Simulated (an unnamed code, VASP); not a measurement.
# Cross-check of Te2Pt between VASP and the unnamed code, part 2 of 2

One calculation is typed for both programs; each brings its own data sets. How far apart do they land? Of the first pair: The structure shown is the start of the unnamed-code relaxation below; VASP solves that cell, so the two are compared at the walk's first step.

VASP 6.6.1 and the unnamed code.

So far: The starting structure; the unnamed code: relaxation, PBE; VASP: single point, PBE, start cell, pair 1.

### Step 3. VASP: single point, PBE, start cell, pair 1 (continued)

Level of this step: PBE; plane waves and PAW (Pt, Te) (VASP).

Numbers of over 12 decimals in the logs are rounded to 6 here.

From OUTCAR (step 3):

```text
ion  position               nearest neighbor table
   1  0.000  0.000  0.500-   2 2.92   3 2.92   3 2.92   2 2.92   3 2.92   2 2.92
   2  0.333  0.667  0.550-   1 2.92   1 2.92   1 2.92
   3  0.667  0.333  0.450-   1 2.92   1 2.92   1 2.92

  LATTYP: Found a hexagonal cell.
 ALAT       =     4.1385420000
 C/A-ratio  =     8.1912905559

 Subroutine GETGRP returns: Found 12 space group operations
 (whereof 12 operations were pure point group operations)

The static configuration has the point symmetry D_3d.

 Found      7 irreducible k-points:

   k-points           NKPTS =      7   k-points in BZ     NKDIM =      7   number of bands    NBANDS=     17

   dimension x,y,z NGX =    28 NGY =   28 NGZ =  224
   dimension x,y,z NGXF=    56 NGYF=   56 NGZF=  448

   ENCUT  =  400.0 eV  29.40 Ry    5.42 a.u.   6.75  6.75 55.28*2*pi/ulx,y,z

   NELECT =      22.0000    total number of electrons

 k-points in reciprocal lattice and weights: Automatic mesh
   0.00000000  0.00000000  0.00000000       0.028
   0.16666667  0.00000000  0.00000000       0.167
   0.33333333  0.00000000  0.00000000       0.167
   0.50000000  0.00000000  0.00000000       0.083
   0.16666667  0.16666667  0.00000000       0.167
   0.33333333  0.16666667  0.00000000       0.333
   0.33333333  0.33333333  0.00000000       0.056

 dipolmoment           0.000000      0.000000      0.000000 electrons x Angstroem

 average (electrostatic) potential at core
       1 -76.7686       2 -97.3912       3 -97.3912

 E-fermi :  -2.5673

 k-point     1 :       0.0000    0.0000    0.0000
  band No.  band energies     occupation
    ...
      7      -5.3223      2.00000
      8      -4.8505      2.00000
      9      -3.8583      2.00000
     10      -2.7455      1.99973
     11      -2.7455      1.99973
     12      -1.2660      0.00000
     13      -1.2660      0.00000
     14       0.3104      0.00000
     15       1.4651      0.00000
     16       1.7517      0.00000
    ...

 k-point     2 :       0.1667    0.0000    0.0000
  band No.  band energies     occupation
    ...
      7      -5.3694      2.00000
      8      -5.0938      2.00000
      9      -3.6198      2.00000
     10      -3.4342      2.00000
     11      -2.9316      2.00000
     12      -2.2806      0.00000
     13      -1.4765      0.00000
     14       0.9789      0.00000
     15       1.6809      0.00000
     16       1.8533      0.00000
    ...

 k-point     3 :       0.3333    0.0000    0.0000
  band No.  band energies     occupation
    ...
      7      -5.2323      2.00000
      8      -5.2208      2.00000
      9      -4.5417      2.00000
     10      -3.9400      2.00000
     11      -3.5672      2.00000
     12      -2.1810      0.00000
     13      -1.6008      0.00000
     14       0.1379      0.00000
     15       2.0382      0.00000
     16       2.5386      0.00000
    ...

  Total       -6.0708562     -6.0708544     -8.1118132     -0.0000000      0.0000000      0.0000000
  in kB      -19.3435207    -19.3435153    -25.8466058     -0.0000000      0.0000000      0.0000000
  external PRESSURE =     -21.5112139 kB  Pullay stress =       0.0000000 kB

  energy-cutoff  :      400.00
  volume of cell :      502.83
      direct lattice vectors                 reciprocal lattice vectors
     4.138542000  0.000000000  0.000000000     0.241630990  0.139505737  0.000000000
    -2.069271000  3.584082000  0.000000000     0.000000000  0.279011474  0.000000000
     0.000000000  0.000000000 33.900000000     0.000000000  0.000000000  0.029498525

 POSITION                                       TOTAL-FORCE (eV/Angst)
 -----------------------------------------------------------------------------------
      0.00000      0.00000     16.95000        -0.000000     -0.000000      0.000000
     -0.00000      2.38939     18.63165         0.000000     -0.000000     -2.406142
      2.06927      1.19469     15.26835        -0.000000      0.000000      2.406142
 -----------------------------------------------------------------------------------
    total drift:                               -0.000000      0.000000     -0.000000

  FREE ENERGIE OF THE ION-ELECTRON SYSTEM (eV)
  ---------------------------------------------------
  free  energy   TOTEN  =       -12.4517939706 eV

  energy  without entropy=      -12.4517874176  energy(sigma->0) =      -12.45179069

 vacuum level on the upper side and lower side of the slab         1.842         1.842

 total charge
# of ion       s       p       d       tot
------------------------------------------
    1        0.567   0.400   7.929   8.896
    2        1.394   1.813   0.025   3.232
    3        1.394   1.813   0.025   3.232
--------------------------------------------------
tot          3.355   4.026   7.979  15.360

[... 3 further parts left out ...]
```

### Step 4. Side by side

Known differences besides the potentials themselves: the unnamed code cuts the interaction across the vacuum, VASP repeats the sheet with a dipole correction (LDIPOL); the data sets hold 50 valence electrons in the unnamed code (on its PAW soft_1 files) and 22 in VASP; the cutoff is 420 eV in the unnamed code and 400 eV in VASP. Total energies have different zeros and are not compared.

Forces (eV/Å; atoms numbered as in POSCAR):

| atom | unnamed code x, y, z | VASP x, y, z |
| --- | --- | --- |
| Pt1 | 0.000, 0.000, 0.000 | 0.000, 0.000, 0.000 |
| Te2 | 0.000, 0.000, -2.394 | 0.000, 0.000, -2.406 |
| Te3 | 0.000, 0.000, 2.394 | 0.000, 0.000, 2.406 |

The forces differ by 5.5 meV/Å r.m.s., which is 0.5 % of the r.m.s. force of 1.134 eV/Å (both taken over all components). Where the cell holds vacuum, a pressure given here is an average over it and none of the material.

### Step 5. The unnamed code: relaxation, PBE

This run makes the geometry at which the two programs are then compared.

The structure compared here is the end of the unnamed-code relaxation.

This is the run of step 2 again, met here at its other cell.

### Step 6. VASP: single point, PBE, relaxed cell, pair 2

The same cell, functional, mesh and smearing now go to VASP, with its own data sets.

INCAR reads:

```
SYSTEM = Te2Pt
PREC = Accurate
ENCUT = 400
EDIFF = 1E-06
NELM = 120
ISMEAR = -1
SIGMA = 0.02
LREAL = .FALSE.
ALGO = Normal
GGA = PE
NBANDS = 17
LASPH = .TRUE.
LORBIT = 11
LWAVE = .FALSE.
LCHARG = .FALSE.
ISIF = 2
LDIPOL = .TRUE.
IDIPOL = 3
DIPOL = 0.5 0.5 0.5
LVHAR = .TRUE.
GGA_COMPAT = .FALSE.
EFERMI = MIDGAP
NELMDL = -8
```

POSCAR reads:

```
Te2Pt
1.0
    4.0267128038      0.0000000000      0.0000000000
   -2.0133564019      3.4872355818      0.0000000000
    0.0000000000      0.0000000000     33.9000000000
Pt Te
1 2
Direct
    0.0000000000      0.0000000000      0.5000000000
    0.3333333333      0.6666666667      0.5409108454
    0.6666666667      0.3333333333      0.4590891546
```

KPOINTS reads:

```
Automatic mesh
0
Gamma
6 6 1
0 0 0
```

Potentials, in the order of the species: Pt and Te (PBE family, release 64).

Started as:

```sh
mpirun -np 1 vasp_std
```

Output:

```text
[... set-up lines as in an earlier step ...]
 entering main loop
       N       E                     dE             d eps       ncg     rms          rms(c)
DAV:   1     0.151646018966E+03    0.15165E+03   -0.53635E+03   238   0.697E+02
DAV:   2     0.754552010157E+01   -0.14410E+03   -0.13422E+03   367   0.132E+02
DAV:   3    -0.134948604520E+02   -0.21040E+02   -0.20819E+02   312   0.630E+01
DAV:   4    -0.139709164659E+02   -0.47606E+00   -0.47479E+00   355   0.112E+01
[...]
DAV:  23    -0.134782166628E+02   -0.32729E-05   -0.56727E-08   255   0.145E-03    0.717E-04
DAV:  24    -0.134782190136E+02   -0.23507E-05   -0.77377E-08   235   0.150E-03    0.476E-04
DAV:  25    -0.134782193911E+02   -0.37749E-06   -0.60571E-09   265   0.540E-04
   1 F= -.13478219E+02 E0= -.13478219E+02  d E =-.412747E-11
```

Parts of OUTCAR (step 6):

```text
  Total       -0.1034549     -0.1034549     -0.0610687      0.0000000      0.0000000      0.0000000
  in kB       -0.3482011     -0.3482011     -0.2055406      0.0000000      0.0000000      0.0000000
  external PRESSURE =      -0.3006476 kB  Pullay stress =       0.0000000 kB

 POSITION                                       TOTAL-FORCE (eV/Angst)
 -----------------------------------------------------------------------------------
      0.00000      0.00000     16.95000        -0.000000      0.000000      0.000000
     -0.00000      2.32482     18.33688        -0.000000      0.000000     -0.014857
      2.01336      1.16241     15.56312         0.000000     -0.000000      0.014857
 -----------------------------------------------------------------------------------
    total drift:                                0.000000      0.000000      0.000000

  FREE ENERGIE OF THE ION-ELECTRON SYSTEM (eV)
  ---------------------------------------------------
  free  energy   TOTEN  =       -13.4782193911 eV

  energy  without entropy=      -13.4782193910  energy(sigma->0) =      -13.47821939

[... 1 part as in an earlier step ...]

[... 2 further parts left out ...]
[key lines of the parts left out:]
E-fermi :  -2.3057
```

### Step 7. Comparison

What differs besides the data sets and the points named for the pairs above, as far as they apply: the data sets hold 50 valence electrons in the unnamed code (on its PAW soft_1 files) and 22 in VASP. Total energies have different zeros and are not compared.

Compared:

| quantity | unnamed code | VASP | difference |
| --- | --- | --- | --- |
| gap on the k mesh (eV) | 0.996 | 0.992 | +0.005 |

The largest component of a force difference here is 19 meV/Å. A gap on the mesh is an upper bound, since the band edges may lie between its points; neither run holds spin-orbit coupling, which can move the band edges of a compound of Pt. Where the cell holds vacuum, a pressure given here is an average over it and none of the material.

### Step 8. What came out

```yaml
r_m_s_force_difference_single_point_pbe_start_cell_pair_1: 0.49 % of the r.m.s. force
difference_in_gap_on_the_k_mesh_single_point_pbe_relaxed_cell_pair_2: 0.0047 eV
r_m_s_force_difference_single_point_pbe_relaxed_cell_pair_2: 9.1 meV/Å
```

**Reading.** The r.m.s. force difference is 9.1 meV/Å (single point, PBE, relaxed cell, pair 2), within the 12 meV/Å picked in this series as the mark of a large difference. The data sets hold unlike numbers of valence electrons (50 in the unnamed code and 22 in VASP), so part of the differences may come from the potentials. Such differences can come from data sets, numerical settings and the points named under the comparisons, not from the functional's error against experiment.

[Lines on the potential files, build, host, timing and source positions are cut from VASP's logs without a mark.]

[Logs are printed without paths, hosts, clocks, repeated set-up lines and the standing remarks that a program may print on its own settings, such as how far it seeks lower states.]

[Hosts, paths, dates, database ids (printed as entryN), source tags and the programs' standing remarks are cut or masked in the printed files.]

[VASP runs that did not converge can be left out without a line of their own.]
